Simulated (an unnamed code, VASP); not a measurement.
# Au in two plane-wave programs, part 2 of 2

Wanted: the spread between two codes on one cell, functional and k mesh. The cell is taken from a series of runs on this material, whose earlier steps may have relaxed, scaled, displaced or heated it; both programs get it as it stands.

VASP 6.6.1 and the unnamed code.

So far: Set-up; the unnamed code: zone-centre phonons, LDA; VASP: zone-centre phonons, LDA.

## Step 3: VASP: zone-centre phonons, LDA (continued)

Level of this step: LDA; plane waves and PAW (Au) (VASP).

Numbers of over 12 decimals in the logs are rounded to 6 here.

From OUTCAR (step 3):

```text
ion  position               nearest neighbor table
   1  0.000  0.000  0.157-   2 2.88   2 2.88   2 2.88   2 2.88
   2  0.500  0.500  0.210-   1 2.88   1 2.88   1 2.88   1 2.88   3 2.91   3 2.91   3 2.91   3 2.91

  LATTYP: Found a simple tetragonal cell.
 ALAT       =     2.7517240098
 C/A-ratio  =    14.5799617755

 Subroutine GETGRP returns: Found 16 space group operations
 (whereof  8 operations were pure point group operations)

The static configuration has the point symmetry C_4v.
 The point group associated with its full space group is D_4h.

 Found     28 irreducible k-points:

   k-points           NKPTS =     28   k-points in BZ     NKDIM =     28   number of bands    NBANDS=     34

   dimension x,y,z NGX =    20 NGY =   20 NGZ =  294
   dimension x,y,z NGXF=    40 NGYF=   40 NGZF=  588

   ENCUT  =  500.0 eV  36.75 Ry    6.06 a.u.   5.02  5.02 73.15*2*pi/ulx,y,z

   NELECT =      55.0000    total number of electrons

 k-points in reciprocal lattice and weights: Automatic mesh
   0.00000000  0.00000000  0.00000000       0.007
   0.08333333  0.00000000  0.00000000       0.028
   0.16666667  0.00000000  0.00000000       0.028
   0.25000000  0.00000000  0.00000000       0.028
   0.33333333  0.00000000  0.00000000       0.028
   0.41666667  0.00000000  0.00000000       0.028
   0.50000000  0.00000000  0.00000000       0.014
   0.08333333  0.08333333  0.00000000       0.028
   0.16666667  0.08333333  0.00000000       0.056
[...]
0.50000000  0.41666667  0.00000000       0.028
   0.50000000  0.50000000  0.00000000       0.007

 average (electrostatic) potential at core
       1 -74.5831       2 -75.1305       3 -75.1753       4 -75.1305       5 -74.5831

  Total        0.2396861      0.2396861      0.1037144      0.0000000     -0.0000000      0.0000000
  in kB        1.2641027      1.2641027      0.5469890      0.0000000     -0.0000000      0.0000000
  external PRESSURE =       1.0250648 kB  Pullay stress =       0.0000000 kB

  energy-cutoff  :      500.00
  volume of cell :      303.79
      direct lattice vectors                 reciprocal lattice vectors
     1.945762707  1.945762707  0.000000000     0.256968642  0.256968642  0.000000000
    -1.945762707  1.945762707  0.000000000    -0.256968642  0.256968642  0.000000000
     0.000000000  0.000000000 40.120030880     0.000000000  0.000000000  0.024925205

 POSITION                                       TOTAL-FORCE (eV/Angst)
 -----------------------------------------------------------------------------------
      0.00000      0.00000      6.29819         0.000000     -0.000000     -0.018025
      0.00000      1.94576      8.42252         0.000000     -0.000000     -0.000824
      0.00000      0.00000     10.58000        -0.000000      0.000000      0.000000
      0.00000      1.94576     12.73748        -0.000000     -0.000000      0.000824
      0.00000      0.00000     14.86181        -0.000000      0.000000      0.018025
 -----------------------------------------------------------------------------------
    total drift:                               -0.000000      0.000000     -0.000072

 Eigenvectors and eigenvalues of the dynamical matrix
 ----------------------------------------------------

   1 f  =    4.349600 THz    27.329341 2PiTHz  145.087030 cm-1    17.988491 meV
             X         Y         Z           dx          dy          dz
      0.000000  0.000000  6.298194     0.000000    0.000000   -0.202303
      0.000000  1.945763  8.422524     0.000000    0.000000    0.514560
      0.000000  0.000000 10.580000    -0.000000   -0.000000   -0.623380
      0.000000  1.945763 12.737476     0.000000    0.000000    0.514560
      0.000000  0.000000 14.861806    -0.000000   -0.000000   -0.202303

   2 f  =    3.789910 THz    23.812709 2PiTHz  126.417804 cm-1    15.673803 meV
             X         Y         Z           dx          dy          dz
      0.000000  0.000000  6.298194     0.000000   -0.000000   -0.370296
      0.000000  1.945763  8.422524    -0.000000    0.000000    0.602396
      0.000000  0.000000 10.580000     0.000000   -0.000000   -0.000000
      0.000000  1.945763 12.737476    -0.000000    0.000000   -0.602396
      0.000000  0.000000 14.861806     0.000000   -0.000000    0.370296

   3 f  =    2.906834 THz    18.264175 2PiTHz   96.961535 cm-1    12.021693 meV
             X         Y         Z           dx          dy          dz
      0.000000  0.000000  6.298194     0.000000   -0.000000   -0.509081
      0.000000  1.945763  8.422524    -0.000000    0.000000    0.188132
      0.000000  0.000000 10.580000     0.000000   -0.000000    0.641003
      0.000000  1.945763 12.737476    -0.000000    0.000000    0.188132
      0.000000  0.000000 14.861806     0.000000   -0.000000   -0.509081

   4 f  =    2.025694 THz    12.727810 2PiTHz   67.569873 cm-1     8.377593 meV
             X         Y         Z           dx          dy          dz
      0.000000  0.000000  6.298194     0.003758    0.264321    0.000000
      0.000000  1.945763  8.422524    -0.007588   -0.533722    0.000000
      0.000000  0.000000 10.580000     0.007661    0.538840    0.000000
      0.000000  1.945763 12.737476    -0.007588   -0.533722   -0.000000
      0.000000  0.000000 14.861806     0.003758    0.264321   -0.000000

   5 f  =    2.025694 THz    12.727810 2PiTHz   67.569873 cm-1     8.377593 meV
             X         Y         Z           dx          dy          dz
      0.000000  0.000000  6.298194    -0.264321    0.003758   -0.000000
      0.000000  1.945763  8.422524     0.533722   -0.007588   -0.000000
      0.000000  0.000000 10.580000    -0.538840    0.007661    0.000000
      0.000000  1.945763 12.737476     0.533722   -0.007588   -0.000000
      0.000000  0.000000 14.861806    -0.264321    0.003758   -0.000000

   6 f  =    1.746767 THz    10.975258 2PiTHz   58.265863 cm-1     7.224043 meV
             X         Y         Z           dx          dy          dz
      0.000000  0.000000  6.298194    -0.023538    0.405210   -0.000000
      0.000000  1.945763  8.422524     0.033577   -0.578034   -0.000000
      0.000000  0.000000 10.580000    -0.000000    0.000000   -0.000000
      0.000000  1.945763 12.737476    -0.033577    0.578034    0.000000
      0.000000  0.000000 14.861806     0.023538   -0.405210    0.000000

   7 f  =    1.746767 THz    10.975258 2PiTHz   58.265863 cm-1     7.224043 meV
             X         Y         Z           dx          dy          dz
      0.000000  0.000000  6.298194    -0.405210   -0.023538    0.000000
      0.000000  1.945763  8.422524     0.578034    0.033577    0.000000
      0.000000  0.000000 10.580000     0.000000   -0.000000    0.000000
      0.000000  1.945763 12.737476    -0.578034   -0.033577   -0.000000
      0.000000  0.000000 14.861806     0.405210    0.023538   -0.000000

   8 f  =    1.578406 THz     9.917414 2PiTHz   52.649941 cm-1     6.527758 meV
             X         Y         Z           dx          dy          dz
      0.000000  0.000000  6.298194     0.000000    0.000000    0.602396
      0.000000  1.945763  8.422524    -0.000000   -0.000000    0.370296
      0.000000  0.000000 10.580000    -0.000000   -0.000000    0.000000
      0.000000  1.945763 12.737476     0.000000    0.000000   -0.370296
      0.000000  0.000000 14.861806     0.000000   -0.000000   -0.602396

   9 f  =    1.111589 THz     6.984318 2PiTHz   37.078611 cm-1     4.597160 meV
             X         Y         Z           dx          dy          dz
      0.000000  0.000000  6.298194     0.036164   -0.478657    0.000000
      0.000000  1.945763  8.422524    -0.009227    0.122124    0.000000
      0.000000  0.000000 10.580000    -0.053758    0.711526   -0.000000
      0.000000  1.945763 12.737476    -0.009227    0.122124   -0.000000
      0.000000  0.000000 14.861806     0.036164   -0.478657    0.000000

  10 f  =    1.111589 THz     6.984318 2PiTHz   37.078611 cm-1     4.597160 meV
             X         Y         Z           dx          dy          dz
      0.000000  0.000000  6.298194     0.478657    0.036164    0.000000
      0.000000  1.945763  8.422524    -0.122124   -0.009227    0.000000
      0.000000  0.000000 10.580000    -0.711526   -0.053758    0.000000
      0.000000  1.945763 12.737476    -0.122124   -0.009227    0.000000
      0.000000  0.000000 14.861806     0.478657    0.036164    0.000000

  11 f  =    0.461415 THz     2.899154 2PiTHz   15.391135 cm-1     1.908257 meV
             X         Y         Z           dx          dy          dz
      0.000000  0.000000  6.298194     0.256798   -0.518947   -0.000000
      0.000000  1.945763  8.422524     0.180019   -0.363789   -0.000000
      0.000000  0.000000 10.580000     0.000000    0.000000   -0.000000
      0.000000  1.945763 12.737476    -0.180019    0.363789   -0.000000
      0.000000  0.000000 14.861806    -0.256798    0.518947   -0.000000

  12 f  =    0.461415 THz     2.899154 2PiTHz   15.391135 cm-1     1.908257 meV
             X         Y         Z           dx          dy          dz
      0.000000  0.000000  6.298194     0.518947    0.256798   -0.000000
      0.000000  1.945763  8.422524     0.363789    0.180019   -0.000000
      0.000000  0.000000 10.580000     0.000000   -0.000000   -0.000000
      0.000000  1.945763 12.737476    -0.363789   -0.180019   -0.000000
      0.000000  0.000000 14.861806    -0.518947   -0.256798   -0.000000

  13 f/i=    0.000769 THz     0.004832 2PiTHz    0.025650 cm-1     0.003180 meV
             X         Y         Z           dx          dy          dz
      0.000000  0.000000  6.298194     0.259970   -0.363477    0.000000
      0.000000  1.945763  8.422524     0.260220   -0.363826    0.000000
      0.000000  0.000000 10.580000     0.260447   -0.364144    0.000000
      0.000000  1.945763 12.737476     0.260220   -0.363826    0.000000
      0.000000  0.000000 14.861806     0.259970   -0.363477    0.000000

  14 f/i=    0.000769 THz     0.004832 2PiTHz    0.025650 cm-1     0.003180 meV
             X         Y         Z           dx          dy          dz
      0.000000  0.000000  6.298194     0.363477    0.259970    0.000000
      0.000000  1.945763  8.422524     0.363826    0.260220    0.000000
      0.000000  0.000000 10.580000     0.364144    0.260447    0.000000
      0.000000  1.945763 12.737476     0.363826    0.260220    0.000000
      0.000000  0.000000 14.861806     0.363477    0.259970    0.000000

  15 f/i=    0.002494 THz     0.015672 2PiTHz    0.083202 cm-1     0.010316 meV
             X         Y         Z           dx          dy          dz
      0.000000  0.000000  6.298194    -0.000000    0.000000    0.447113
      0.000000  1.945763  8.422524    -0.000000    0.000000    0.447028
      0.000000  0.000000 10.580000    -0.000000    0.000000    0.447786
      0.000000  1.945763 12.737476    -0.000000    0.000000    0.447028
      0.000000  0.000000 14.861806    -0.000000    0.000000    0.447113

 ELASTIC MODULI CONTR FROM IONIC RELAXATION (kBar)
 Direction    XX          YY          ZZ          XY          YZ          ZX
 --------------------------------------------------------------------------------
 XX        -255.8434   -255.8434   -355.7719      0.0000     -0.0000     -0.0000
 YY        -255.8434   -255.8434   -355.7719      0.0000     -0.0000     -0.0000
 ZZ        -355.7719   -355.7719   -498.3911      0.0000     -0.0000     -0.0000
 XY           0.0000      0.0000      0.0000      0.0000      0.0000      0.0000
 YZ          -0.0000     -0.0000     -0.0000      0.0000     -6.0478     -0.0000
 ZX          -0.0000     -0.0000     -0.0000      0.0000     -0.0000     -4.4734
 --------------------------------------------------------------------------------
```

## Step 4: Differences

Known differences besides the potentials themselves: the unnamed code cuts the interaction across the vacuum, VASP repeats the sheet without a dipole correction; the data sets hold 95 valence electrons in the unnamed code (on its PAW soft_1 files) and 55 in VASP; the cutoff is 420 eV in the unnamed code and 500 eV in VASP; VASP's log shows a relativistic correction to its local exchange, the unnamed code's none. Total energies have different zeros and are not compared.

Both answers:

```tsv
quantity	unnamed code	VASP	difference
optical mode 1 to 2 (cm⁻¹)	15.3	15.4	-0.1
optical mode 3 to 4 (cm⁻¹)	36.5	37.1	-0.6
optical mode 5 (cm⁻¹)	52.3	52.6	-0.68 %
optical mode 6 to 7 (cm⁻¹)	57.6	58.3	-1.11 %
optical mode 8 to 9 (cm⁻¹)	66.8	67.6	-1.11 %
optical mode 10 (cm⁻¹)	96.6	97.0	-0.41 %
optical mode 11 (cm⁻¹)	125.7	126.4	-0.58 %
optical mode 12 (cm⁻¹)	144.5	145.1	-0.42 %
```

Modes are paired by rising frequency, not by their patterns, so a pair may set unlike modes beside each other; they are those without the splitting of longitudinal modes. Where the cell holds vacuum, a pressure given here is an average over it and none of the material.

## Step 5: Summary of results

```
r.m.s. difference of the optical zone-centre modes, each program's sorted by frequency (zone-centre phonons, LDA) : 0.57 cm⁻¹
difference in optical mode 8 to 9 (zone-centre phonons, LDA)                                                      : -1.1 %
```

The r.m.s. difference of the optical zone-centre modes, each program's sorted by frequency is 0.57 cm⁻¹ (zone-centre phonons, LDA). The data sets hold unlike numbers of valence electrons (95 in the unnamed code and 55 in VASP), so part of the differences may come from the potentials. Among the rows given in per cent, the largest difference of the zone-centre phonons, LDA pair is in optical mode 8 to 9, -1.1 %. Such differences can come from data sets, numerical settings and the points named under the comparisons, not from the functional's error against experiment.

Run times and hardware (DFPT phonons, LDA, Au, 5 atoms, k-mesh 12×12×1), on shared hosts:

| program | cutoff | hardware | wall time |
| --- | --- | --- | --- |
| VASP | 500 eV | 2 MPI ranks of Intel Xeon Platinum 8488C (Sapphire Rapids) | not given |
| unnamed code | 420 eV | 4 threads of Arm Neoverse V1 | 4.8 min |

[Lines on the potential files, build, host, timing and source positions are cut from VASP's logs without a mark.]

[Logs are printed without paths, hosts, clocks, repeated set-up lines and the standing remarks that a program may print on its own settings, such as how far it seeks lower states.]

[Hosts, paths, dates, database ids (printed as entryN), source tags and the programs' standing remarks are cut or masked in the printed files.]

[VASP runs that did not converge can be left out without a line of their own.]
